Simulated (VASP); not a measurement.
OSZICAR of a VASP run on SnO2 (space group P4_2/mnm):

**OSZICAR**
```
...
RMM:  10    -0.696854920046E+00    0.53359E-05    0.14837E-05  9938   0.162E-03    0.149E-04
RMM:  11    -0.696856761643E+00   -0.18416E-05    0.15278E-06  9147   0.458E-04    0.411E-05
RMM:  12    -0.696856859430E+00   -0.97787E-07    0.30180E-06  6738   0.170E-04    0.217E-05
RMM:  13    -0.696857285961E+00   -0.42653E-06    0.34666E-07  6033   0.967E-05    0.592E-06
 Linear response to external field, progress :
  Direction:   2
       N       E                     dE             d eps       ncg     rms          rms(c)
RMM:   1    -0.219665556741E+00   -0.21967E+00    0.21954E+00  5668   0.101E+01
RMM:   2    -0.689534472718E+00   -0.46987E+00   -0.30745E-01  9151   0.232E+00    0.135E+00
RMM:   3    -0.679878953282E+00    0.96555E-02   -0.37936E-02  9395   0.975E-01    0.766E-01
RMM:   4    -0.685636601436E+00   -0.57576E-02   -0.72563E-03  9270   0.531E-01    0.290E-01
RMM:   5    -0.696192109631E+00   -0.10556E-01   -0.36478E-03  9513   0.312E-01    0.441E-02
RMM:   6    -0.696325497466E+00   -0.13339E-03   -0.36350E-04  9515   0.106E-01    0.287E-02
RMM:   7    -0.696870058971E+00   -0.54456E-03   -0.25840E-04  9228   0.456E-02    0.360E-03
RMM:   8    -0.696834965851E+00    0.35093E-04   -0.26334E-05  9297   0.139E-02    0.232E-03
RMM:   9    -0.696860156790E+00   -0.25191E-04    0.94350E-07  9350   0.518E-03    0.327E-04
RMM:  10    -0.696854936214E+00    0.52206E-05    0.13857E-05  9934   0.162E-03    0.148E-04
RMM:  11    -0.696856917013E+00   -0.19808E-05    0.53873E-07  9155   0.460E-04    0.417E-05
RMM:  12    -0.696856910475E+00    0.65380E-08    0.25287E-06  6784   0.171E-04    0.215E-05
RMM:  13    -0.696857298867E+00   -0.38839E-06    0.43959E-08  6011   0.965E-05    0.596E-06
 Linear response to external field, progress :
  Direction:   3
       N       E                     dE             d eps       ncg     rms          rms(c)
RMM:   1    -0.280604134100E+00   -0.28060E+00    0.22052E+00  3661   0.104E+01
RMM:   2    -0.748113956061E+00   -0.46751E+00   -0.25132E-01  5606   0.225E+00    0.137E+00
RMM:   3    -0.738300851584E+00    0.98131E-02   -0.21199E-02  5621   0.858E-01    0.790E-01
RMM:   4    -0.754027228561E+00   -0.15726E-01   -0.14192E-02  5622   0.733E-01    0.892E-02
RMM:   5    -0.756229335505E+00   -0.22021E-02   -0.81910E-04  5704   0.187E-01    0.276E-02
RMM:   6    -0.756342212660E+00   -0.11288E-03   -0.94054E-05  5532   0.562E-02    0.486E-03
RMM:   7    -0.756401466255E+00   -0.59254E-04   -0.14859E-05  5899   0.173E-02    0.170E-03
RMM:   8    -0.756441054784E+00   -0.39589E-04   -0.19285E-06  5950   0.494E-03    0.304E-04
RMM:   9    -0.756445211030E+00   -0.41562E-05    0.10641E-07  5940   0.145E-03    0.153E-04
RMM:  10    -0.756443096038E+00    0.21150E-05    0.18848E-07  5760   0.472E-04    0.584E-05
RMM:  11    -0.756441960953E+00    0.11351E-05    0.86046E-08  3886   0.153E-04    0.978E-06
 Linear response DOF=           4
 Linear response progress:
  Degree of freedom:   1/  4
       N       E                     dE             d eps       ncg     rms          rms(c)
RMM:   1    -0.215361441812E+00   -0.21536E+00    0.23703E+00  8306   0.164E+01
RMM:   2    -0.221274746058E+00   -0.59133E-02   -0.23222E-02 10821   0.111E+00    0.130E-01
RMM:   3    -0.220371739379E+00    0.90301E-03   -0.19090E-03 11562   0.282E-01    0.768E-02
RMM:   4    -0.219369845432E+00    0.10019E-02   -0.69703E-04 11781   0.142E-01    0.207E-02
RMM:   5    -0.219266575980E+00    0.10327E-03   -0.53340E-05 12398   0.397E-02    0.134E-02
RMM:   6    -0.219296372211E+00   -0.29796E-04   -0.19352E-05 12088   0.122E-02    0.408E-03
RMM:   7    -0.219308489695E+00   -0.12117E-04    0.15983E-06 12256   0.390E-03    0.126E-03
RMM:   8    -0.219311933404E+00   -0.34437E-05   -0.32001E-06 12503   0.135E-03    0.616E-04
RMM:   9    -0.219314922504E+00   -0.29891E-05    0.22037E-06 12406   0.602E-04    0.944E-05
RMM:  10    -0.219315282635E+00   -0.36013E-06   -0.73701E-08 12655   0.213E-04    0.326E-05
RMM:  11    -0.219315252125E+00    0.30510E-07    0.74895E-07 12952   0.853E-05    0.795E-06
RMM:  12    -0.219315380023E+00   -0.12790E-06    0.28007E-07 12672   0.396E-05    0.259E-06
RMM:  13    -0.219315355003E+00    0.25019E-07    0.40940E-07 12987   0.227E-05    0.657E-07
RMM:  14    -0.219315367128E+00   -0.12125E-07    0.27887E-07 12005   0.168E-05    0.417E-07
RMM:  15    -0.219315376462E+00   -0.93339E-08    0.22886E-07 10030   0.147E-05    0.149E-07
RMM:  16    -0.219315366855E+00    0.96077E-08    0.34836E-07  8705   0.139E-05    0.382E-08
 Linear response progress:
  Degree of freedom:   2/  4
       N       E                     dE             d eps       ncg     rms          rms(c)
RMM:   1    -0.203649988255E+00   -0.20365E+00    0.21082E+00  5400   0.152E+01
RMM:   2    -0.210728145040E+00   -0.70782E-02   -0.22638E-02  6983   0.104E+00    0.107E-01
RMM:   3    -0.210361710867E+00    0.36643E-03   -0.14804E-03  7516   0.240E-01    0.591E-02
RMM:   4    -0.209970154911E+00    0.39156E-03   -0.47545E-05  7712   0.738E-02    0.240E-02
RMM:   5    -0.209911430532E+00    0.58724E-04    0.39951E-05  7991   0.247E-02    0.927E-03
RMM:   6    -0.209934055875E+00   -0.22625E-04   -0.23459E-05  7867   0.825E-03    0.116E-03
RMM:   7    -0.209939601812E+00   -0.55459E-05   -0.17816E-05  8060   0.270E-03    0.237E-04
RMM:   8    -0.209939356293E+00    0.24552E-06   -0.12988E-06  7996   0.105E-03    0.136E-04
RMM:   9    -0.209939463937E+00   -0.10764E-06   -0.36929E-06  8102   0.454E-04    0.436E-05
RMM:  10    -0.209939240318E+00    0.22362E-06   -0.29383E-06  8355   0.226E-04    0.301E-05
RMM:  11    -0.209939323734E+00   -0.83416E-07   -0.17575E-06  8132   0.130E-04    0.885E-06
RMM:  12    -0.209939229587E+00    0.94147E-07   -0.10970E-06  8416   0.807E-05    0.283E-06
RMM:  13    -0.209939206673E+00    0.22914E-07   -0.72582E-07  7990   0.552E-05    0.108E-06
RMM:  14    -0.209939171407E+00    0.35266E-07   -0.51485E-07  7518   0.400E-05    0.931E-07
RMM:  15    -0.209939163342E+00    0.80641E-08   -0.43673E-07  6128   0.304E-05    0.353E-07
RMM:  16    -0.209939132479E+00    0.30863E-07   -0.15068E-07  6287   0.244E-05    0.333E-07
RMM:  17    -0.209939149080E+00   -0.16601E-07   -0.29807E-07  5769   0.202E-05    0.230E-07
RMM:  18    -0.209939126211E+00    0.22868E-07   -0.89730E-08  6629   0.176E-05    0.239E-07
RMM:  19    -0.209939130628E+00   -0.44166E-08   -0.89188E-08  5495   0.156E-05    0.233E-07
 Linear response progress:
  Degree of freedom:   3/  4
       N       E                     dE             d eps       ncg     rms          rms(c)
RMM:   1    -0.376916223284E+00   -0.37692E+00    0.23640E-01 12533   0.345E+00
RMM:   2    -0.364761108974E+00    0.12155E-01   -0.12316E-02  9882   0.103E+00    0.173E-01
RMM:   3    -0.366544473903E+00   -0.17834E-02   -0.23122E-03 11123   0.314E-01    0.879E-02
RMM:   4    -0.367832450045E+00   -0.12880E-02   -0.69841E-04 11288   0.150E-01    0.239E-02
RMM:   5    -0.367981686759E+00   -0.14924E-03   -0.29239E-06 11547   0.352E-02    0.126E-02
RMM:   6    -0.368003164548E+00   -0.21478E-04   -0.52873E-06 10855   0.143E-02    0.230E-03
RMM:   7    -0.368001058278E+00    0.21063E-05   -0.81270E-07 11578   0.460E-03    0.949E-04
RMM:   8    -0.367997885419E+00    0.31729E-05    0.18545E-07 10853   0.178E-03    0.348E-04
RMM:   9    -0.367997005761E+00    0.87966E-06    0.42202E-07 11811   0.680E-04    0.149E-04
RMM:  10    -0.367997329589E+00   -0.32383E-06   -0.15238E-07 11476   0.277E-04    0.444E-05
RMM:  11    -0.367997269020E+00    0.60569E-07    0.97894E-08 12379   0.103E-04    0.118E-05
RMM:  12    -0.367997246135E+00    0.22886E-07    0.69128E-08 12194   0.461E-05    0.395E-06
RMM:  13    -0.367997268473E+00   -0.22339E-07    0.61884E-08 12597   0.246E-05    0.114E-06
RMM:  14    -0.367997271985E+00   -0.35123E-08    0.24791E-08 11754   0.170E-05    0.610E-07
 Linear response progress:
  Degree of freedom:   4/  4
       N       E                     dE             d eps       ncg     rms          rms(c)
RMM:   1    -0.364574346664E+00   -0.36457E+00    0.25886E-01 10884   0.346E+00
RMM:   2    -0.351310489117E+00    0.13264E-01   -0.83894E-03  8785   0.946E-01    0.166E-01
RMM:   3    -0.353247776372E+00   -0.19373E-02   -0.17649E-03 10017   0.266E-01    0.855E-02
RMM:   4    -0.354773529944E+00   -0.15258E-02   -0.66249E-04  9847   0.141E-01    0.179E-02
RMM:   5    -0.354753761187E+00    0.19769E-04   -0.28247E-05 10365   0.274E-02    0.802E-03
RMM:   6    -0.354694337532E+00    0.59424E-04   -0.16198E-06 10124   0.900E-03    0.129E-03
RMM:   7    -0.354714085568E+00   -0.19748E-04   -0.11220E-06 10394   0.273E-03    0.612E-04
RMM:   8    -0.354708375822E+00    0.57097E-05   -0.22479E-07 10435   0.875E-04    0.133E-04
RMM:   9    -0.354707789074E+00    0.58675E-06   -0.49437E-08 10674   0.273E-04    0.525E-05
RMM:  10    -0.354708026769E+00   -0.23770E-06   -0.24442E-07 10794   0.984E-05    0.131E-05
RMM:  11    -0.354707981550E+00    0.45219E-07   -0.32471E-08 11105   0.415E-05    0.223E-06
RMM:  12    -0.354708007073E+00   -0.25523E-07   -0.43132E-08 10933   0.229E-05    0.986E-07
RMM:  13    -0.354708005776E+00    0.12976E-08   -0.24406E-08  9767   0.167E-05    0.298E-07
 Linear response finished
```

Task: Which electronic solver shows in the log?

Result: The lines are labelled RMM, but they all belong to the linear-response part, so they don't point to ALGO = Fast or VeryFast for the ground state. The INCAR had ALGO = Normal.

Task: Did the last linear-response loop (degree of freedom 4) converge? Its energies are response energies, not the crystal's total energy.

Result: Yes. Its last energy change, 0.12976E-08, is below EDIFF, and it took 13 steps. The run had EDIFF = 1E-8, NELM = 100 (LDA (Ceperley-Alder, Perdew-Zunger), plane waves, VASP's LDA PAW potentials (set 64)).

The structure comes from a computed database's SnO2 entry (P4_2/mnm); how it stands against other phases isn't given here. It was relaxed first.
